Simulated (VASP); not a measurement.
Computed with MS2 meta-GGA, VASP's PBE PAW potentials (set 64) (plane waves; VASP 6.6.1).

Input for VASP

### INCAR
```
! general
SYSTEM   =  CdF2
PREC     =  Accurate
ENCUT    =  520
LREAL    =  .FALSE.
LASPH    =  .TRUE.

! electronic loop
EDIFF    =  1E-7
NELM     =  100
ALGO     =  Normal
LMAXMIX  =  4
LMIXTAU  =  .TRUE.

! smearing
ISMEAR   =  -5

! functional
METAGGA  =  MS2

! ions
ISIF     =  2

! output
LWAVE    =  .FALSE.
LCHARG   =  .FALSE.
LORBIT   =  11
NEDOS    =  601

! other
LEFG     =  .TRUE.
```

KPOINTS_OPT:
```
k-points along high-symmetry lines
10
Line-mode
Reciprocal
  0.000000   0.000000   0.000000 ! GAMMA
  0.500000   0.000000   0.500000 ! X

  0.500000   0.000000   0.500000 ! X
  0.625000   0.250000   0.625000 ! U

  0.375000   0.375000   0.750000 ! K
  0.000000   0.000000   0.000000 ! GAMMA

  0.000000   0.000000   0.000000 ! GAMMA
  0.500000   0.500000   0.500000 ! L

  0.500000   0.500000   0.500000 ! L
  0.500000   0.250000   0.750000 ! W

  0.500000   0.250000   0.750000 ! W
  0.500000   0.000000   0.500000 ! X
```

**POSCAR**
```
CdF2
1
    0.0000000000     2.7038960175     2.7038960175
    2.7038960175    -0.0000000000     2.7038960175
    2.7038960175     2.7038960175    -0.0000000000
Cd F
1 2
Direct
  0.0000000000   0.0000000000   0.0000000000
  0.2500000000   0.2500000000   0.2500000000
  0.7500000000   0.7500000000   0.7500000000
```

File KPOINTS:
```
Automatic mesh
0
Gamma
8 8 8
0 0 0
```

POTCAR, in this order: Cd F (PBE.64 set). Program: vasp_std.

What VASP printed:

**OSZICAR**
```
       N       E                     dE             d eps       ncg     rms          rms(c)
DAV:   1     0.182840657088E+03    0.18284E+03   -0.15387E+04  1026   0.150E+03
DAV:   2    -0.211282819423E+02   -0.20397E+03   -0.19949E+03  1070   0.370E+02
DAV:   3    -0.300237992505E+02   -0.88955E+01   -0.88715E+01  1121   0.905E+01
DAV:   4    -0.300610551633E+02   -0.37256E-01   -0.37245E-01  1085   0.568E+00
DAV:   5    -0.300611382987E+02   -0.83135E-04   -0.83131E-04  1075   0.271E-01    0.129E+01
DAV:   6    -0.131503693638E+02    0.16911E+02   -0.30584E+01   986   0.923E+01    0.111E+01
DAV:   7    -0.132306176445E+02   -0.80248E-01   -0.61119E+00   999   0.274E+01    0.878E+00
DAV:   8    -0.127652595156E+02    0.46536E+00   -0.19936E+00   986   0.203E+01    0.328E+00
DAV:   9    -0.130756815051E+02   -0.31042E+00   -0.70211E-01   986   0.108E+01    0.145E+00
DAV:  10    -0.130998030320E+02   -0.24122E-01   -0.32491E-01   989   0.804E+00    0.922E-01
DAV:  11    -0.130736902128E+02    0.26113E-01   -0.65320E-02   987   0.302E+00    0.277E-01
DAV:  12    -0.130686406129E+02    0.50496E-02   -0.11741E-02   988   0.141E+00    0.243E-01
DAV:  13    -0.130694353232E+02   -0.79471E-03   -0.10595E-03  1064   0.457E-01    0.128E-01
DAV:  14    -0.130700231116E+02   -0.58779E-03   -0.34157E-04   991   0.290E-01    0.283E-02
DAV:  15    -0.130701910369E+02   -0.16793E-03   -0.35973E-04   995   0.263E-01    0.887E-03
DAV:  16    -0.130703322614E+02   -0.14122E-03   -0.54052E-05  1025   0.102E-01    0.583E-03
DAV:  17    -0.130703163633E+02    0.15898E-04   -0.46013E-06  1035   0.267E-02    0.452E-03
DAV:  18    -0.130703367318E+02   -0.20368E-04   -0.38756E-06   988   0.268E-02    0.176E-03
DAV:  19    -0.130703368155E+02   -0.83711E-07   -0.18728E-07   835   0.573E-03
   1 F= -.13070337E+02 E0= -.13070337E+02  d E =0.000000E+00
       N       E                     dE             ncg
       N       E                     dE             ncg
       N       E                     dE             ncg
```

File OUTCAR:
```
------------------------ aborting loop because EDIFF is reached ----------------------------------------
  FORCE on cell =-STRESS in cart. coord.  units (eV):
  Direction    XX          YY          ZZ          XY          YZ          ZX
  --------------------------------------------------------------------------------------
  Total        0.0002562      0.0002562      0.0002562     -0.0000000      0.0000000     -0.0000000
  in kB        0.0103831      0.0103831      0.0103831     -0.0000000      0.0000000     -0.0000000
  external PRESSURE =       0.0103831 kB  Pullay stress =       0.0000000 kB
  volume of cell :       39.54
      direct lattice vectors                 reciprocal lattice vectors
     0.000000000  2.703896017  2.703896017    -0.184918354  0.184918354  0.184918354
     2.703896017  0.000000000  2.703896017     0.184918354 -0.184918354  0.184918354
     2.703896017  2.703896017  0.000000000     0.184918354  0.184918354 -0.184918354
 POSITION                                       TOTAL-FORCE (eV/Angst)
 -----------------------------------------------------------------------------------
      0.00000      0.00000      0.00000        -0.000000     -0.000000      0.000000
      1.35195      1.35195      1.35195         0.000000      0.000000      0.000000
      4.05584      4.05584      4.05584        -0.000000     -0.000000     -0.000000
 -----------------------------------------------------------------------------------
    total drift:                                0.000000      0.000000      0.000000
  FREE ENERGIE OF THE ION-ELECTRON SYSTEM (eV)
  ---------------------------------------------------
  free  energy   TOTEN  =       -13.0703368155 eV

  energy  without entropy=      -13.0703368155  energy(sigma->0) =      -13.07033682

 total charge

# of ion       s       p       d       tot
------------------------------------------
    1        0.222   0.187   9.680  10.088
    2        1.765   4.361   0.000   6.126
    3        1.765   4.361   0.000   6.126
--------------------------------------------------
tot          3.752   8.908   9.680  22.340

 Electric field gradients after diagonalization (V/A^2)
 (convention: |V_zz| > |V_xx| > |V_yy|)
----------------------------------------------------------------------
 ion       V_xx      V_yy      V_zz     asymmetry (V_yy - V_xx)/ V_zz
----------------------------------------------------------------------
   1       0.002     0.002    -0.004       0.000
   2      -0.008    -0.008     0.017       0.000
   3      -0.008    -0.008     0.017       0.000
```
(Selected blocks of OUTCAR.)

The compound is CdF2 in the fluorite structure. It was relaxed first. Cubic site symmetry makes the electric field gradient zero at both Cd and F, so the small values printed are numerical noise.
